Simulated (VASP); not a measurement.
Calculation: r2SCAN meta-GGA, VASP's PBE PAW potentials (set 64) (plane waves; VASP).

VASP input:

**INCAR**
```
! general
SYSTEM  = PrS2
PREC    = Accurate
ENCUT   = 400   ! plane-wave cut-off (eV)
LREAL   = .False.   ! projection in real space or not
LASPH   = .True.   ! aspherical one-centre terms

! electronic loop
EDIFF   = 1E-6   ! SCF stop (eV)
NELM    = 100   ! most electronic steps
ALGO    = Normal   ! blocked Davidson
LMAXMIX = 6
LMIXTAU = .True.

! smearing
ISMEAR  = 1
SIGMA   = 0.1

! functional
METAGGA = R2SCAN

! ions
IBRION  = 2
NSW     = 60
ISIF    = 3   ! ions, shape and volume
EDIFFG  = -0.02

! output
LWAVE   = .False.
LCHARG  = .False.
```

KPOINTS:
```
Automatic mesh
0
Gamma
6 6 6
0 0 0
```

File POSCAR:
```
PrS2
1.0
  0.0000000000   3.9741585038   3.9741585038
  3.9741585038   0.0000000000   3.9741585038
  3.9741585038   3.9741585038   0.0000000000
S Pr
4 2
direct
  0.6250000000   0.6250000000   0.6250000000
  0.1250000000   0.6250000000   0.6250000000
  0.6250000000   0.6250000000   0.1250000000
  0.6250000000   0.1250000000   0.6250000000
  0.0000000000   0.0000000000   0.0000000000
  0.2500000000   0.2500000000   0.2500000000
```

POTCAR, in this order: S Pr_3 (PBE.64 set). Program: vasp_std.

Problem. What will the output report for the number of irreducible k-points (NKPTS), number of bands (NBANDS), largest plane-wave count, number of space-group operations, FFT grid (NGX, NGY, NGZ)?

Solution. 
```
Item                                           Value
--------------------------------------  ------------
number of irreducible k-points (NKPTS)            16
number of bands (NBANDS)                          27
largest plane-wave count                        2301
number of space-group operations                  48
FFT grid (NGX, NGY, NGZ)                40 × 40 × 40
```

The structure comes from a measured PrS2 entry (Fd-3m) of the Crystallography Open Database, whose conditions weren't checked. It was relaxed first. The start is the result of an earlier pass. The 4f electrons are frozen in the core of the lanthanide potential, so 4f levels, which can set the real gap, and their magnetism are missing.
